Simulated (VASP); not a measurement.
All values below come from PBE GGA, VASP's PBE PAW potentials (set 64) (plane waves; VASP).

A VASP calculation is set up with these files.

**KPOINTS**
```
kpoints
0
Gamma
 7 7 4
0 0 0
```

File POSCAR:
```
Gd
1
    1.8150000000    -3.1436720000     0.0000000000
    1.8150000000     3.1436720000     0.0000000000
    0.0000000000     0.0000000000     5.7800000000
Gd
2
Direct
  0.3298730000   0.6626230000   0.2556570000
  0.6701270000   0.3373770000   0.7443430000
```

INCAR:
```
! general
SYSTEM   =  Gd
PREC     =  Accurate
ENCUT    =  300
LREAL    =  .False.
LASPH    =  .True.

! electronic loop
EDIFF    =  1E-6
NELM     =  100
ALGO     =  Normal
LMAXMIX  =  6

! smearing
ISMEAR   =  0
SIGMA    =  0.1

! functional
GGA      =  PE

! spin
ISPIN    =  2
MAGMOM   =  7.0 7.0

! ions
ISIF     =  2

! output
LWAVE    =  .False.
LCHARG   =  .False.
LORBIT   =  11
```

POTCAR, in this order: Gd (PBE.64 set). Program: vasp_std.

Output

OSZICAR:
```
       N       E                     dE             d eps       ncg     rms          rms(c)
DAV:   1     0.236253248827E+03    0.23625E+03   -0.10084E+04 14405   0.229E+03
DAV:   2     0.258524721940E+02   -0.21040E+03   -0.19148E+03 13534   0.267E+02
DAV:   3    -0.113103674290E+02   -0.37163E+02   -0.36072E+02 14837   0.112E+02
DAV:   4    -0.186188968591E+02   -0.73085E+01   -0.72672E+01 22715   0.428E+01
DAV:   5    -0.189879636202E+02   -0.36907E+00   -0.36865E+00 17680   0.113E+01    0.554E+01
DAV:   6    -0.285320027971E+02   -0.95440E+01   -0.33751E+01 14646   0.966E+01    0.934E+01
DAV:   7    -0.237905932725E+02    0.47414E+01   -0.15746E+01 13003   0.386E+01    0.304E+01
DAV:   8    -0.231687103588E+02    0.62188E+00   -0.32518E+00 13279   0.260E+01    0.324E+01
DAV:   9    -0.407605166366E+02   -0.17592E+02   -0.70117E+01 13039   0.467E+01    0.119E+02
DAV:  10    -0.354362597450E+02    0.53243E+01   -0.18195E+00 16890   0.107E+01    0.104E+02
DAV:  11    -0.215767147452E+02    0.13860E+02   -0.20010E+01 14155   0.394E+01    0.239E+01
DAV:  12    -0.226442324823E+02   -0.10675E+01   -0.28034E+00 18015   0.123E+01    0.292E+01
DAV:  13    -0.230117791008E+02   -0.36755E+00   -0.19081E-01 19317   0.332E+00    0.284E+01
DAV:  14    -0.230343124442E+02   -0.22533E-01   -0.25088E-02 18347   0.156E+00    0.255E+01
DAV:  15    -0.231265714215E+02   -0.92259E-01   -0.75730E-02 15082   0.341E+00    0.180E+01
DAV:  16    -0.232185013768E+02   -0.91930E-01   -0.73515E-02 17719   0.302E+00    0.914E+00
DAV:  17    -0.232500113931E+02   -0.31510E-01   -0.21207E-02 21167   0.113E+00    0.501E+00
DAV:  18    -0.232613498436E+02   -0.11338E-01   -0.68347E-03 20979   0.101E+00    0.298E+00
DAV:  19    -0.232533857112E+02    0.79641E-02   -0.56615E-03 19088   0.943E-01    0.193E+00
DAV:  20    -0.232496620770E+02    0.37236E-02   -0.30305E-03 19181   0.577E-01    0.143E+00
DAV:  21    -0.232487105925E+02    0.95148E-03   -0.13371E-03 20973   0.379E-01    0.963E-01
DAV:  22    -0.232472110902E+02    0.14995E-02   -0.18039E-03 16551   0.519E-01    0.497E-01
DAV:  23    -0.232468052305E+02    0.40586E-03   -0.12138E-03 18257   0.301E-01    0.597E-01
DAV:  24    -0.232468601732E+02   -0.54943E-04   -0.27859E-04 20386   0.105E-01    0.459E-01
DAV:  25    -0.232468476986E+02    0.12475E-04   -0.35387E-05 15274   0.294E-02    0.477E-01
DAV:  26    -0.232469012616E+02   -0.53563E-04   -0.26969E-05 16161   0.928E-02    0.496E-01
DAV:  27    -0.232469046948E+02   -0.34332E-05   -0.65124E-06 13252   0.229E-02    0.466E-01
DAV:  28    -0.232467698182E+02    0.13488E-03   -0.10201E-04 13425   0.133E-01    0.634E-01
DAV:  29    -0.232467373138E+02    0.32504E-04   -0.28275E-04 14010   0.200E-01    0.901E-01
DAV:  30    -0.232467469520E+02   -0.96382E-05   -0.71432E-05 19440   0.626E-02    0.114E+00
DAV:  31    -0.232467440873E+02    0.28647E-05   -0.60637E-06 14599   0.132E-02    0.116E+00
DAV:  32    -0.232467387093E+02    0.53780E-05   -0.21087E-06  9187   0.229E-02    0.117E+00
DAV:  33    -0.232467387668E+02   -0.57502E-07   -0.59854E-07  6902   0.862E-03
   1 F= -.23246739E+02 E0= -.23236862E+02  d E =-.197531E-01  mag=    15.3438
```

**OUTCAR**
```
------------------------ aborting loop because EDIFF is reached ----------------------------------------
  FORCE on cell =-STRESS in cart. coord.  units (eV):
  Direction    XX          YY          ZZ          XY          YZ          ZX
  --------------------------------------------------------------------------------------
  Total       -0.1673488     -0.1411319     -0.0085794     -0.0447691      0.0010430     -0.0024161
  in kB       -4.0650090     -3.4281828     -0.2083991     -1.0874701      0.0253363     -0.0586880
  external PRESSURE =      -2.5671970 kB  Pullay stress =       0.0000000 kB
  volume of cell :       65.96
      direct lattice vectors                 reciprocal lattice vectors
     1.815000000 -3.143672000  0.000000000     0.275482094 -0.159049672  0.000000000
     1.815000000  3.143672000  0.000000000     0.275482094  0.159049672  0.000000000
     0.000000000  0.000000000  5.780000000     0.000000000  0.000000000  0.173010381
 POSITION                                       TOTAL-FORCE (eV/Angst)
 -----------------------------------------------------------------------------------
      1.80138      1.04606      1.47770         0.031238      0.003574     -0.177045
      1.82862     -1.04606      4.30230        -0.031238     -0.003574      0.177045
 -----------------------------------------------------------------------------------
    total drift:                                0.000000      0.000000     -0.000000
  FREE ENERGIE OF THE ION-ELECTRON SYSTEM (eV)
  ---------------------------------------------------
  free  energy   TOTEN  =       -23.2467387668 eV

  energy  without entropy=      -23.2269857104  energy(sigma->0) =      -23.23686224

 total charge

# of ion       s       p       d       f       tot
--------------------------------------------------
    1        2.072   5.547   0.568   6.997  15.184
    2        2.072   5.547   0.568   6.997  15.184
--------------------------------------------------
tot          4.144  11.093   1.137  13.993  30.368

 magnetization (x)

# of ion       s       p       d       f       tot
--------------------------------------------------
    1        0.004  -0.036   0.234   6.814   7.015
    2        0.004  -0.036   0.234   6.814   7.015
--------------------------------------------------
tot          0.008  -0.073   0.467  13.628  14.030
```
(Selected blocks of OUTCAR.)

At this cut-off the stress carries a Pulay error, which pulls relaxed volumes low.

The structure is a typed Gd crystal. The cell was not relaxed at this level, atoms are displaced from their ideal sites.
